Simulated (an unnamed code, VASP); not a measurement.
**GaSi6As in two plane-wave programs**

One calculation is typed for both programs; each brings its own data sets. How far apart do they land? The cell is generated by rule, not measured, and may not be a known phase. The cell is taken from a series of runs on this material, whose earlier steps may have relaxed, scaled, displaced or heated it; both programs get it as it stands.

Method: plane waves, with VASP 6.6.1 beside it; LDA, in the unnamed code.

The structure was built from a prototype and need not be the compound's stable phase.

## Step 1: Set-up

The structure is orthorhombic, space group Pmm2 (No. 25). Conventional cell: a = 3.859 Å, b = 3.864 Å, c = 10.875 Å, α = 90.00°, β = 90.00°, γ = 90.00°. As has 2 Si at 2.39 Å and 2 Ga at 2.44 Å nearest. Nearest to Ga lie 2 Si at 2.34 Å and 2 As at 2.44 Å. Nearest to Si lie 2 Si at 2.33 Å and 2 As at 2.39 Å. Si has 4 Si at 2.33 to 2.35 Å nearest. Nearest to Si lie 4 Si at 2.35 Å. Nearest to Si lie 4 Si at 2.35 Å. Farther neighbours are not listed.

## Step 2: unnamed code: relaxation of cell and atoms, LDA, pair 1

The unnamed code runs on its default PAW (the set named soft_2) files.

The relaxed volume is the usual yardstick between codes: in a stiff, nearly cubic crystal its relative difference is about their pressure difference at one cell divided by the bulk modulus.

File input.yaml:

```yaml
crystal:
  lattice:
    - [2.7319175759, 2.7319175759, 0.0]
    - [-2.7284958753, 2.7284958753, 0.0]
    - [0.0, 0.0, 10.8753657332]
  atoms:
    - { symbol: As, position: [0.5, 1.0, 0.1280742562] }
    - { symbol: Ga, position: [0.0, 0.0, -0.0083018913] }
    - { symbol: Si, position: [0.5, 0.5, 0.2584102799] }
    - { symbol: Si, position: [0.0, 0.5, 0.3788736795] }
    - { symbol: Si, position: [0.0, 0.0, 0.5017523729] }
    - { symbol: Si, position: [0.5, 1.0, 0.6241288749] }
    - { symbol: Si, position: [0.5, 0.5, 0.747775715] }
    - { symbol: Si, position: [0.0, 0.5, 0.8692867128] }
kpoints:
  mp_grid: { grid: [8, 8, 4] }
hamiltonian:
  xc: lda
scf:
  occupations: { method: gaussian, width: 0.1 }
output:
  forces: true
  stress: true
  eigenvalues: true
relax:
  adjacent_minimum: "off"
  f_tol: 0.005
  max_steps: 80
  cell: { stress_tol: 0.05 }
```

On the command line:

```bash
dft run input.yaml --threads 8 --pin off --max-ram 14336MiB --backend cpu --events-out ev --progress --plain --runs-dir out
```

Numbers of over 12 decimals in the logs are rounded to 6 here.

Log:

```text
Engine: dft, aarch64-unknown-linux-gnu
Pseudopotentials: kind: paw
Pseudopotential: As, paw, valence charge 15, recommended cutoff 420 eV (normal), As.paw
Pseudopotential: Ga, paw, valence charge 13, recommended cutoff 420 eV (normal), Ga.paw
Pseudopotential: Si, paw, valence charge 4, recommended cutoff 420 eV (normal), Si.paw
Functional definition: SPW92
  exchange = slater_x
  correlation = pw_c
Crystal: 8 atoms, lattice volume = 162.131 Å³
Basis set: ecut = 420 eV, 3213 PW (Γ)
Bands: 34, of which v1, the nominal top of the filled ones, is band 26 counted from 1 (25 counted from 0)
Symmetry: 4 space group operations
Space group: Pmm2 (ITA 25), of the structure as read, at distance tolerance 5.5e-5 Å
k-points: 75 of 256 (time reversal used)
Non-local potential: As, projectors of the file, l = 0: 2, l = 1: 2, l = 2: 3, l = 3: 1
Non-local potential: Ga, projectors of the file, l = 0: 2, l = 1: 2, l = 2: 3, l = 3: 1
Non-local potential: Si, projectors of the file, l = 0: 2, l = 1: 2, l = 2: 2
PAW form: soft (Blöchl's): semilocal exchange-correlation on the pseudo side does not see the compensation charge
PAW frozen core: As, regenerated for the run's functional, and the local potential with it (the file was generated under x = pbe(κ = 0.804, μ = 0.219515), c = pbe(β = 0.066725))
PAW frozen core: Ga, regenerated for the run's functional, and the local potential with it (the file was generated under x = pbe(κ = 0.804, μ = 0.219515), c = pbe(β = 0.066725))
PAW frozen core: Si, regenerated for the run's functional, and the local potential with it (the file was generated under x = pbe(κ = 0.804, μ = 0.219515), c = pbe(β = 0.066725))
PAW one-centre angular grid: As, 590 points (default); XC on 64 Gauss nodes
PAW one-centre angular grid: Ga, 590 points (default); XC on 64 Gauss nodes
PAW one-centre angular grid: Si, 110 points (default); XC on 64 Gauss nodes
Initial density: superposition of atomic densities (neutral atoms: chi_scale 0, normalization atom), corrected by the library's trained network
Initial wavefunctions: pseudopotential atomic-orbital guess
Functional: x = slater, c = lda
SCF iter   1: F=—  HF=-12132.685159 eV  |F-HF|=—  |Δ(HF+E_count)|=         —  Δρ=4.76e-3  dr2=7.87e-2  ethr=1.77e-3  ⟨swp⟩=6.7  Hψ=11943  notcnv=0
preconditioner: auto → Kerker (q_TF=auto, 2.257 Å⁻¹)  [metal: Δε(μ)=0.039 eV  Ē_g=10.290 eV  σ=0.100 eV  W_gap=0.22  n_scr=26 (ndim 8)  ℏωp=18.9 eV  f_vac=0.000  D(μ)=0.38/eV (n_scr^D=2)]
SCF iter   2: F=—  HF=-12132.675409 eV  |F-HF|=—  |Δ(HF+E_count)|=   9.75e-3  Δρ=2.89e-3  dr2=3.51e-2  ethr=1.51e-4  ⟨swp⟩=1.0  Hψ=3150  notcnv=0
SCF iter   3: F=—  HF=-12132.670119 eV  |F-HF|=—  |Δ(HF+E_count)|=   5.29e-3  Δρ=8.69e-4  dr2=3.90e-3  ethr=6.74e-5  ⟨swp⟩=2.5  Hψ=3354  notcnv=0
SCF iter   4: F=—  HF=-12132.669545 eV  |F-HF|=—  |Δ(HF+E_count)|=   5.74e-4  Δρ=3.35e-4  dr2=1.56e-3  ethr=7.49e-6  ⟨swp⟩=2.0  Hψ=3094  notcnv=0
SCF iter   5: F=—  HF=-12132.669287 eV  |F-HF|=—  |Δ(HF+E_count)|=   2.58e-4  Δρ=1.79e-4  dr2=2.95e-4  ethr=3.00e-6  ⟨swp⟩=2.0  Hψ=3582  notcnv=0
SCF iter   6: F=—  HF=-12132.669242 eV  |F-HF|=—  |Δ(HF+E_count)|=   4.53e-5  Δρ=7.90e-5  dr2=2.70e-5  ethr=5.67e-7  ⟨swp⟩=1.9  Hψ=2594  notcnv=0
SCF iter   7: F=—  HF=-12132.669238 eV  |F-HF|=—  |Δ(HF+E_count)|=   4.06e-6  Δρ=2.54e-5  dr2=2.19e-6  ethr=5.20e-8  ⟨swp⟩=2.3  Hψ=4041  notcnv=0
SCF iter   8: F=—  HF=-12132.669238 eV  |F-HF|=—  |Δ(HF+E_count)|=   1.19e-7  Δρ=1.01e-5  dr2=3.23e-7  ethr=4.21e-9  ⟨swp⟩=2.0  Hψ=4300  notcnv=0
SCF iter   9: F=-12132.669238 eV  HF=-12132.669238 eV  |F-HF|=5.98e-8  |Δ(HF+E_count)|=   2.57e-7  Δρ=3.33e-6  dr2=7.74e-8  ethr=1.92e-10  ⟨swp⟩=9.8  Hψ=11968  notcnv=0
SCF 1 converged in 9 iterations: F = -12132.669238 eV  dr2 = 7.74e-8
  greatest PAW one-centre occupation: 0.999 electrons in one spin orbital (limit 2), on the As atom at site 0 (counted from 0), in its partial waves of l = 2
relax step   1: F+E_penalty+E_count = -12132.66923758 eV  Δ(F+E_penalty+E_count) = +0.000e0 eV  max|allowed force component| = 7.997e-2 eV/Å  Δτ_max = 0.0000 Å  P = +0.018 GPa  Ω = 162.131 Å³  (9 SCF iters, dr2 threshold 1.00e-7 eV, accepted)
[...]
relax step   2: F+E_penalty+E_count = -12132.67018247 eV  Δ(F+E_penalty+E_count) = -9.449e-4 eV  max|allowed force component| = 2.702e-2 eV/Å  Δτ_max = 0.0080 Å  P = +0.013 GPa  Ω = 162.154 Å³  energy of the carried Pulay correction = -5.947e-6 eV  (5 SCF iters, dr2 threshold 4.00e-7 eV, accepted)
[...]
relax step   3: F+E_penalty+E_count = -12132.67027559 eV  Δ(F+E_penalty+E_count) = -9.312e-5 eV  max|allowed force component| = 4.304e-3 eV/Å  Δτ_max = 0.0014 Å  P = +0.006 GPa  Ω = 162.168 Å³  energy of the carried Pulay correction = -9.642e-6 eV  (5 SCF iters, dr2 threshold 4.56e-8 eV, accepted)
[...]
relax step   4: F+E_penalty+E_count = -12132.67028616 eV  Δ(F+E_penalty+E_count) = -1.057e-5 eV  max|allowed force component| = 4.310e-3 eV/Å  Δτ_max = 0.0000 Å  P = +0.006 GPa  Ω = 162.168 Å³  stress off target by 1.62e-2 GPa  SCF on the basis re-selected at this cell (its energy is not comparable with the rows above)  (6 SCF iters)
basis re-selected at this cell: Δ(F+E_penalty+E_count) = -1.057e-5 eV, ΔP = +0.000 GPa vs the last step (what re-selecting the basis moved, of the pressure what is left beyond the Pulay correction that the steps carried, after the strain that the cell walked since its last selection, with what the two solves' SCF thresholds leave and, on support functions, any second-order correction that the steps lacked; it is no m [...]
SCF converged after 6 iterations
Free energy (F): -12132.670286 eV
Harris-Foulkes:  -12132.670286 eV  (|F-HF|=6.18e-11)
Internal energy: -12132.668055 eV  (E = F + TS)
E sigma→0 (E₀):  -12132.669171 eV
Entropy (-TS):   -0.002231 eV (-0.279 meV/atom)
Fermi energy:    7.163071 eV
--- Per-component energies (eV) ---
  E_band       = -316.929485
  E_kinetic    = 465.045871
  E_local      = -6483.952936  (includes V_loc(G=0)·N_el)
  E_nonlocal   = -77.502472
  E_hartree    = 3201.916334
  E_xc         = -478.174873
  E_vxc        = -422.928724  (∫ρ·V_xc dr)
  E_paw        = -6581.748031  (= ΣΔE_a)
  E_vpaw       = -201.423755  (= ΣTr[D̂ρ^β])
  E_aug_tail   = -0.000083  (compensation charges beyond the density's cutoff)
  E_ewald      = -2182.561559
  E_core_change = 4.309694  (= ΣΔE_core)
  E_smearing   = -0.002231  (= −TS)
  E_closure    = -0.000000  (closes the sum)
  Σ components = -12132.670286   (vs F -12132.670286, Δ=0.00e0)
--- Forces (eV/Å), atoms counted from 1 ---
  atom   1  As    -0.00000000    -0.00000000     0.00430960
  atom   2  Ga     0.00000000    -0.00000000    -0.00399336
  atom   3  Si     0.00000000     0.00000000    -0.00012478
  atom   4  Si    -0.00000000    -0.00000000     0.00034547
  atom   5  Si     0.00000000    -0.00000000    -0.00039910
  atom   6  Si    -0.00000000     0.00000000    -0.00025950
  atom   7  Si     0.00000000     0.00000000    -0.00407856
  atom   8  Si    -0.00000000    -0.00000000     0.00419807
  max |Σ_I F_I| component: 2.16e-6 eV/Å
--- Stress (GPa, compression-positive) ---
        0.005180       0.010991       0.000000
        0.010991       0.005180       0.000000
        0.000000       0.000000       0.007578
  P = ⅓ Tr σ = 0.0060 GPa (0.060 kbar)
--- Band table (eV; the first three rows and the last of 75) ---
  k-point 0: bands = [... 22 lower, 5.2289, 6.7548, 6.8036, 7.1131, 7.2628, 7.4086, 7.7793, 8.1729, ... 4 higher]
  k-point 1: bands = [... 22 lower, 5.4605, 6.2621, 6.5564, 7.0298, 7.1214, 7.3819, 7.8986, 8.3141, ... 4 higher]
  k-point 2: bands = [... 22 lower, 5.6142, 5.9276, 6.1132, 6.7911, 7.1257, 7.3282, 8.1049, 8.4317, ... 4 higher]
  k-point 74: bands = [... 22 lower, 3.3829, 3.5875, 3.7584, 4.1123, 8.2077, 8.4181, 8.7270, 8.7807, ... 4 higher]
--- Relaxed structure (3 steps of the walk, 3 accepted, 1 SCFs on fresh bases) ---
  F+E_penalty+E_count = -12132.67028616 eV   max|allowed force component| = 4.310e-3 eV/Å   (the final SCF, on the basis selected at the relaxed cell)
  cell:  # Å, volume = 162.1682 Å³
    - [2.726067, 2.726067, 0.0]
    - [-2.731580, 2.731580, 0.0]
    - [0.0, 0.0, 10.888934]
  atoms:
    - { symbol: As, position: [0.500000, 1.0, 0.127978] }
    - { symbol: Ga, position: [0, 0, -0.00891353] }
    - { symbol: Si, position: [0.500000, 0.500000, 0.257711] }
    - { symbol: Si, position: [0.0, 0.5, 0.379005] }
    - { symbol: Si, position: [0, 0, 0.501842] }
    - { symbol: Si, position: [0.500000, 1.0, 0.624709] }
    - { symbol: Si, position: [0.500000, 0.500000, 0.747793] }
    - { symbol: Si, position: [0.0, 0.5, 0.869876] }
```

The job ended after 24 s (8 threads of Arm Neoverse V1, shared host; peak memory 0.79 GiB).

The column dr2 measures how far the density is from self-consistency, as an energy; F and HF (Harris–Foulkes) agree once it is small.

(Part 1 of 2 ends here.)

[Lines on the potential files, build, host, timing and source positions are cut from VASP's logs without a mark.]

[Logs are printed without paths, hosts, clocks, repeated set-up lines and the standing remarks that a program may print on its own settings, such as how far it seeks lower states.]

[Hosts, paths, dates, database ids (printed as entryN), source tags and the programs' standing remarks are cut or masked in the printed files.]

[VASP runs that did not converge can be left out without a line of their own.]
